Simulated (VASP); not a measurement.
# NaAl2Si2 (a cell with a defect) in VASP: further runs

Runs on NaAl2Si2 (a cell with a defect). Level: PBE. Tasks: single point.

Everything below comes from runs of VASP 6.6.1. Logs are shortened: lines on timing, memory, paths and dates and some standing lists are left out, and cuts for length are marked.

### 1 The structure

The cell holds a defect, 5 atoms: a = 4.370 Å, b = 4.181 Å, c = 7.534 Å, α = 90.79°, β = 92.25°, γ = 93.21°.

The cell was built by a generator and needn't be a form met in nature.

### 2 Single point, PBE

INCAR

```
ALGO = Normal
EDIFF = 1E-7
ENCUT = 520
GGA = PE
ISIF = 2
ISMEAR = 1
LASPH = T
LCHARG = T
LELF = T
LREAL = F
LVHAR = T
LWAVE = F
NBANDS = 18
NELM = 80
PREC = Accurate
SIGMA = 0.15
```

KPOINTS

```
k-points
0
Gamma
  3 4 2
```

POSCAR

```
NaAl2Si2
1.0
    4.3675520000     -0.1200950000     -0.0848100000
   -0.1200950000      4.1792080000     -0.0301240000
   -0.1513450000     -0.0537570000      7.5318660000
Al Si Na
2 2 1
Direct
    0.7320899954      0.2600216931      0.9863346541
    0.2508991667      0.7608824660      0.0108888796
    0.2534830682      0.2398564156      0.2414346370
    0.7409657069      0.7910756166      0.7769270807
    0.2624968226      0.2258596043      0.6357257485
```

Potentials or basis: VASP PAW PBE potentials, release 64 (Al, Si, Na_pv).

On the command line:

```sh
> cat potpaw_PBE.64/Al/POTCAR potpaw_PBE.64/Si/POTCAR potpaw_PBE.64/Na_pv/POTCAR > POTCAR
> mpirun -np 1 vasp_std > vasp.out
```

OUTCAR:

```text
EDIFF = 1E-7
   ENCUT = 520
   GGA = PE
   ISIF = 2
   ISMEAR = 1
   LASPH = T
   LREAL = F
   NELM = 80
   PREC = Accurate

 ion  position               nearest neighbor table
   1  0.732  0.260  0.986-   4 2.50   4 2.74   2 2.89   3 2.89   3 2.93   2 3.00   2 3.06   2 3.17

   2  0.251  0.761  0.011-   3 2.63   4 2.80   3 2.80   4 2.83   1 2.89   1 3.00   1 3.06   1 3.17

   3  0.253  0.240  0.241-   2 2.63   2 2.80   1 2.89   1 2.93   5 2.97
   4  0.741  0.791  0.777-   1 2.50   1 2.74   2 2.80   2 2.83
   5  0.262  0.226  0.636-   3 2.97

  LATTYP: Found a triclinic cell.
 ALAT       =     5.8762657477
 B/A-ratio  =     0.7436739671
 C/A-ratio  =     1.4747765974
 COS(alpha) =     0.0071151382
 COS(beta)  =     0.3570746677
 COS(gamma) =     0.7038028252

  Lattice vectors:

 A1 = (   4.2474570000,   4.0591130000,  -0.1149340000)
 A2 = (   4.3675520000,  -0.1200950000,  -0.0848100000)
 A3 = (   0.0312500000,   4.2329650000,  -7.5619900000)

Analysis of symmetry for initial positions (statically):
=====================================================================
 Subroutine PRICEL returns:
 Original cell was already a primitive cell.

 Routine SETGRP: Setting up the symmetry group for a
 triclinic supercell.

 Subroutine GETGRP returns: Found  1 space group operations
 (whereof  1 operations were pure point group operations)
 out of a pool of  2 trial point group operations.

The static configuration has the point symmetry C_1 .

Analysis of symmetry for dynamics (positions and initial velocities):
=====================================================================
 Subroutine PRICEL returns:
 Original cell was already a primitive cell.

 Routine SETGRP: Setting up the symmetry group for a
 triclinic supercell.

 Subroutine GETGRP returns: Found  1 space group operations
 (whereof  1 operations were pure point group operations)
 out of a pool of  2 trial point group operations.

The dynamic configuration has the point symmetry C_1 .

 Subroutine INISYM returns: Found  1 space group operations
 (whereof  1 operations are pure point group operations),
 and found     1 'primitive' translations

----------------------------------------------------------------------------------------

                                     Primitive cell

  volume of cell :     137.3080

  direct lattice vectors                    reciprocal lattice vectors
     4.367552000 -0.120095000 -0.084810000     0.229233629  0.006620870  0.004653466
    -0.120095000  4.179208000 -0.030124000     0.006620870  0.239483326  0.001842298
    -0.151345000 -0.053757000  7.531866000     0.002607687  0.001032375  0.132828991

  length of vectors
     4.370025860  4.181041709  7.533578205     0.229376431  0.239581914  0.132858596

  position of ions in fractional coordinates (direct lattice)
     0.732089995  0.260021693  0.986334654
     0.250899167  0.760882466  0.010888880
     0.253483068  0.239856416  0.241434637
     0.740965707  0.791075617  0.776927081
     0.262496823  0.225859604  0.635725749

  ion indices of the primitive-cell ions
   primitive index   ion index
                 1           1
                 2           2
                 3           3
                 4           4
                 5           5

----------------------------------------------------------------------------------------

 KPOINTS: k-points

Automatic generation of k-mesh.
 Grid dimensions read from file:
 generate k-points for:    3    4    2

 Generating k-lattice:

  Cartesian coordinates                     Fractional coordinates (reciprocal lattice)
     0.076411210  0.002206957  0.001551155     0.333333333 -0.000000000  0.000000000
     0.001655218  0.059870831  0.000460574    -0.000000000  0.250000000  0.000000000
     0.001303844  0.000516188  0.066414495     0.000000000 -0.000000000  0.500000000

  Length of vectors
     0.076458810  0.059895478  0.066429298

  Shift w.r.t. Gamma in fractional coordinates (k-lattice)
     0.000000000  0.000000000  0.000000000

 Subroutine IBZKPT returns following result:
 ===========================================

 Found     14 irreducible k-points:

 Following reciprocal coordinates:
            Coordinates               Weight
  0.000000  0.000000  0.000000      1.000000
  0.333333 -0.000000  0.000000      2.000000
 -0.000000  0.250000  0.000000      2.000000
  0.333333  0.250000  0.000000      2.000000
 -0.333333  0.250000  0.000000      2.000000
 -0.000000  0.500000  0.000000      1.000000
  0.333333  0.500000  0.000000      2.000000
  0.000000 -0.000000  0.500000      1.000000
  0.333333  0.000000  0.500000      2.000000
 -0.000000  0.250000  0.500000      2.000000
  0.333333  0.250000  0.500000      2.000000
 -0.333333  0.250000  0.500000      2.000000
  0.000000  0.500000  0.500000      1.000000
  0.333333  0.500000  0.500000      2.000000
   k-points           NKPTS =     14   k-points in BZ     NKDIM =     14   number of bands    NBANDS=     18
   number of dos      NEDOS =    301   number of ions     NIONS =      5
   total plane-waves  NPLWV =  64512
   dimension x,y,z NGX =    36 NGY =   32 NGZ =   56
   dimension x,y,z NGXF=    72 NGYF=   64 NGZF=  112
   ions per type =               2   2   1
   NGX,Y,Z   is equivalent  to a cutoff of  13.70, 12.72, 12.36 a.u.
   NGXF,Y,Z  is equivalent  to a cutoff of  27.39, 25.45, 24.72 a.u.
 SYSTEM =  unknown system
   PREC   = accura    normal or accurate (medium, high low for compatibility)
   ISTART =      0    job   : 0-new  1-cont  2-samecut
   ICHARG =      2    charge: 1-file 2-atom 10-const
   ISPIN  =      1    spin polarized calculation?
   LNONCOLLINEAR =      F non collinear calculations
   LSORBIT =      F    spin-orbit coupling
   LASPH  =      T    aspherical Exc in radial PAW
   ENCUT  =  520.0 eV  38.22 Ry    6.18 a.u.   8.13  7.77 14.01*2*pi/ulx,y,z
   NELM   =     80;   NELMIN=  2; NELMDL= -5     # of ELM steps
   EDIFF  = 0.1E-06   stopping-criterion for ELM
   LREAL  =      F    real-space projection
   EDIFFG = 0.1E-05   stopping-criterion for IOM
   NSW    =      0    number of steps for IOM
   IBRION =     -1    ionic relax: 0-MD 1-quasi-New 2-CG
   NFREE  =      0    steps in history (QN), initial steepest desc. (CG)
   ISIF   =      2    stress and relaxation
   ISYM   =      2    0-nonsym 1-usesym 2-fastsym
   POTIM  = 0.5000    time-step for ionic-motion
   TEBEG  =    0.0;   TEEND  =   0.0 temperature during run
   PSTRESS=    0.0 pullay stress
   NELECT =      21.0000    total number of electrons
   NUPDOWN=      -1.0000    fix difference up-down
   EMIN   =  10.00;   EMAX   =-10.00  energy-range for DOS
   EFERMI =   0.00;   METHOD = LEGACY
   ISMEAR =     1;   SIGMA  =   0.15  broadening in eV -4-tet -1-fermi 0-gaus
   EFERMI_NEDOS =   21; number of points for ismear=-14 and -15
   IALGO  =     38    algorithm
   IMIX   =      4    mixing-type and parameters
     AMIX     =   0.40;   BMIX     =  1.00
     AMIX_MAG =   1.60;   BMIX_MAG =  1.00
  volume/ion in A,a.u.               =      27.46       185.32
  Fermi-wavevector in a.u.,A,eV,Ry     =   0.875486  1.654429 10.428540  0.766476
  Thomas-Fermi vector in A             =   1.995164
   LORBIT       =      0    0 simple, 1 ext, 2 COOP (PROOUT), +10 PAW based schemes
   GGA     = PE    functional components
   LHFCALC =     F    Hartree Fock is set to
   AEXX    =    0.0000 exact exchange contribution
   IVDW    =     0    specifies the selected vdW correction
   LEPSILON=     F    determine dielectric tensor
   LRPA    =     F    only Hartree local field effects (RPA)
 non-spin polarized calculation
 Methfessel and Paxton  Order N= 1 SIGMA  =   0.15
  energy-cutoff  :      520.00
  volume of cell :      137.31
 maximum number of plane-waves:      3718
 NGX is ok and might be reduce to    36
   NGX = 17   NGY = 15   NGZ = 27

 number of electron      20.9999996 magnetization

 Free energy of the ion-electron system (eV)
  ---------------------------------------------------
  ext. energy  EPLUGINS =         0.00000000
  ---------------------------------------------------
  free energy    TOTEN  =       -18.19234527 eV

  energy without entropy =      -18.19226218  energy(sigma->0) =      -18.19231757

 E-fermi :   2.4738     XC(G=0):  -7.8515

 val. band max:        2.4641187369   @ k =  -0.0000   0.5000   0.0000
 cond. band min:       2.4988092768   @ k =   0.0000   0.5000   0.5000
 fundamental gap:      0.0346905399
 Fermi energy:         2.4737533427

 k-point     1 :       0.0000    0.0000    0.0000
  band No.  band energies     occupation
      1     -21.5761      2.00000
      2     -21.5750      2.00000
      3     -21.5648      2.00000
      4      -6.8823      2.00000
      5      -4.6725      2.00000
      6      -1.2953      2.00000
[... 10 lines left out ...]
     17       6.8524      0.00000
     18       7.8438      0.00000

 k-point     2 :       0.3333   -0.0000    0.0000
  band No.  band energies     occupation
      1     -21.5772      2.00000
      2     -21.5756      2.00000
      3     -21.5656      2.00000
      4      -6.1832      2.00000
      5      -4.7789      2.00000
      6      -1.7549      2.00000
[... 10 lines left out ...]
     17       7.0628      0.00000
     18       7.2140      0.00000

 k-point     3 :      -0.0000    0.2500    0.0000
  band No.  band energies     occupation
      1     -21.5765      2.00000
      2     -21.5758      2.00000
      3     -21.5660      2.00000
      4      -6.4232      2.00000
      5      -4.4978      2.00000
      6      -1.4197      2.00000
[... 10 lines left out ...]
     17       6.6839      0.00000
     18       6.9360      0.00000

 k-point     4 :       0.3333    0.2500    0.0000
  band No.  band energies     occupation
      1     -21.5778      2.00000
      2     -21.5755      2.00000
      3     -21.5672      2.00000
      4      -5.6910      2.00000
      5      -4.5014      2.00000
      6      -1.8732      2.00000
[... 10 lines left out ...]
     17       7.9601      0.00000
     18       8.0798      0.00000

 k-point     5 :      -0.3333    0.2500    0.0000
  band No.  band energies     occupation
      1     -21.5779      2.00000
      2     -21.5755      2.00000
      3     -21.5671      2.00000
      4      -5.7885      2.00000
      5      -4.4475      2.00000
      6      -1.5790      2.00000
[... 10 lines left out ...]
     17       7.4518      0.00000
     18       7.8902      0.00000

 k-point     6 :      -0.0000    0.5000    0.0000
  band No.  band energies     occupation
      1     -21.5785      2.00000
      2     -21.5755      2.00000
      3     -21.5668      2.00000
      4      -5.4147      2.00000
      5      -4.9376      2.00000
      6      -2.2023      2.00000
[... 97 lines left out ...]
 k-point    11 :       0.3333    0.2500    0.5000
  band No.  band energies     occupation
      1     -21.5778      2.00000
      2     -21.5756      2.00000
      3     -21.5672      2.00000
      4      -5.6589      2.00000
      5      -4.5424      2.00000
      6      -1.9026      2.00000
[... 10 lines left out ...]
     17       7.4780      0.00000
     18       7.8315      0.00000

 k-point    12 :      -0.3333    0.2500    0.5000
  band No.  band energies     occupation
      1     -21.5779      2.00000
      2     -21.5755      2.00000
      3     -21.5671      2.00000
      4      -5.7525      2.00000
      5      -4.5082      2.00000
      6      -1.6298      2.00000
[... 10 lines left out ...]
     17       7.4400      0.00000
     18       7.6723      0.00000

 k-point    13 :       0.0000    0.5000    0.5000
  band No.  band energies     occupation
      1     -21.5785      2.00000
      2     -21.5755      2.00000
      3     -21.5668      2.00000
      4      -5.3944      2.00000
      5      -4.9193      2.00000
      6      -2.3744      2.00000
[... 10 lines left out ...]
     17       6.2899      0.00000
     18       8.1432      0.00000

 k-point    14 :       0.3333    0.5000    0.5000
  band No.  band energies     occupation
      1     -21.5793      2.00000
      2     -21.5753      2.00000
      3     -21.5683      2.00000
      4      -4.8164      2.00000
      5      -4.3983      2.00000
      6      -2.3905      2.00000
[... 10 lines left out ...]
     17       7.0519      0.00000
     18       8.2338      0.00000

------------------------ aborting loop because EDIFF is reached ----------------------------------------

  FORCE on cell =-STRESS in cart. coord.  units (eV):
  Direction    XX          YY          ZZ          XY          YZ          ZX
  --------------------------------------------------------------------------------------
  -------------------------------------------------------------------------------------
  Total       -5.4886452     -5.0233339     -2.8324387      0.6464496      1.1898100      0.3786423
  in kB      -64.0442049    -58.6147247    -33.0502850      7.5430915     13.8832869      4.4181847
  external PRESSURE =     -51.9030715 kB  Pullay stress =       0.0000000 kB

 VOLUME and BASIS-vectors are now :
 -----------------------------------------------------------------------------
  energy-cutoff  :      520.00
  volume of cell :      137.31
      direct lattice vectors                 reciprocal lattice vectors
     4.367552000 -0.120095000 -0.084810000     0.229233629  0.006620870  0.004653466
    -0.120095000  4.179208000 -0.030124000     0.006620870  0.239483326  0.001842298
    -0.151345000 -0.053757000  7.531866000     0.002607687  0.001032375  0.132828991

 POSITION                                       TOTAL-FORCE (eV/Angst)
 -----------------------------------------------------------------------------------
      3.01694      0.94574      7.35902         0.192272      0.409523      0.759777
      1.00279      3.14917      0.03781        -0.109212     -0.106946      0.052777
      1.04176      0.95899      1.78973        -0.002927      0.232426     -1.367090
      3.02362      3.17532      5.76504         0.014727     -0.704987      0.765377
      1.02313      0.87822      4.75914        -0.094859      0.169983     -0.210840
 -----------------------------------------------------------------------------------
    total drift:                                0.000010      0.000179      0.000543

  FREE ENERGIE OF THE ION-ELECTRON SYSTEM (eV)
  ---------------------------------------------------
  free  energy   TOTEN  =       -18.1923452714 eV

  energy  without entropy=      -18.1922621768  energy(sigma->0) =      -18.19231757
```

Run time: 31 s. Hardware: 1 thread of Intel Xeon 6975P-C (Granite Rapids), shared host; peak memory 0.24 GiB.

What came out:

```
Free energy            : -18.1923 eV
Pressure               : -5.2 GPa
Largest force          : 1.387 eV/Å
Band gap on the k mesh : none (metal or under the smearing width)
```

Forces on the atoms (eV/Å):
```
Al   0.192  0.410  0.760
Al  -0.109 -0.107  0.053
Si  -0.003  0.232 -1.367
Si   0.015 -0.705  0.765
Na  -0.095  0.170 -0.211
```

Caveat: the k mesh is coarse (spacing up to 0.48 Å⁻¹), so the values aren't converged.

### 3 Single point, PBE

INCAR

```
SYSTEM = NaAl2Si2
ALGO     = Normal         ! electronic algorithm
EDIFF    = 1E-6           ! SCF threshold, eV
ENCUT    = 520            ! plane-wave cutoff, eV
GGA      = PE             ! functional
ISIF     = 2              ! what is computed and relaxed
ISMEAR   = 1              ! smearing method
LASPH    = .True.         ! aspherical terms in the spheres
LCHARG   = .False.        ! write CHGCAR
LREAL    = .False.        ! projectors in reciprocal space
LWAVE    = .False.        ! write WAVECAR
NBANDS   = 18             ! bands
NELM     = 100            ! most SCF steps
PREC     = Accurate       ! precision mode
SIGMA    = 0.15           ! smearing width, eV
```

KPOINTS

```
k-points
0
Gamma
  3 4 2
  0 0 0
```

POSCAR

```
NaAl2Si2
1.0
    4.3675520000     -0.1200950000     -0.0848100000
   -0.1200950000      4.1792080000     -0.0301240000
   -0.1513450000     -0.0537570000      7.5318660000
Al Si Na
2 2 1
Direct
    0.7348271187      0.2644042360      0.9856620658
    0.2503744615      0.7674956133      0.0153298394
    0.2588984352      0.2293270813      0.2358607316
    0.7358880660      0.7884892918      0.7811871744
    0.2544475173      0.2142280789      0.6274871460
```

Potentials or basis: VASP PAW PBE potentials, release 64 (Al, Si, Na_pv).

On the command line:

```sh
> cat potpaw_PBE.64/Al/POTCAR potpaw_PBE.64/Si/POTCAR potpaw_PBE.64/Na_pv/POTCAR > POTCAR
> mpirun -np 1 vasp_std > vasp.out
```

Run time: 21 s. Hardware: 1 thread of Intel Xeon 6975P-C (Granite Rapids), shared host; peak memory 0.24 GiB.

The run converged. Its results:

```yaml
Free_energy: -18.2568 eV
Pressure: -4.8 GPa
Largest_force: 1.140 eV/Å
Band_gap_on_the_k_mesh: none (metal or under the smearing width)
```

Forces on the atoms (eV/Å):
```
Al   0.146  0.328  0.790
Al  -0.081 -0.376 -0.244
Si  -0.019  0.515 -1.016
Si   0.022 -0.640  0.621
Na  -0.068  0.173 -0.151
```

Stress tensor (GPa, compression positive):
```
-6.38  0.75  0.29
 0.75 -5.51  1.77
 0.29  1.77 -2.38
```

Levels at points of the mesh, in eV from the Fermi level:
```tsv
k point	band 7	band 8	band 9	band 10	band 11	band 12	band 13	band 14
(0.00, 0.00, 0.00)	-1.88	-1.53	-0.46	0.12	0.66	0.80	1.30	2.21
(0.00, 0.50, 0.00)	-3.84	-1.58	-1.03	-0.55	-0.01	1.64	2.04	3.21
(0.00, 0.00, 0.50)	-1.86	-1.50	-1.24	-0.28	0.57	0.65	1.31	2.70
(0.00, 0.50, 0.50)	-3.99	-0.97	-0.61	-0.53	0.02	1.34	1.60	2.66
```

Caveat: the k mesh is coarse (spacing up to 0.48 Å⁻¹), so the values aren't converged.
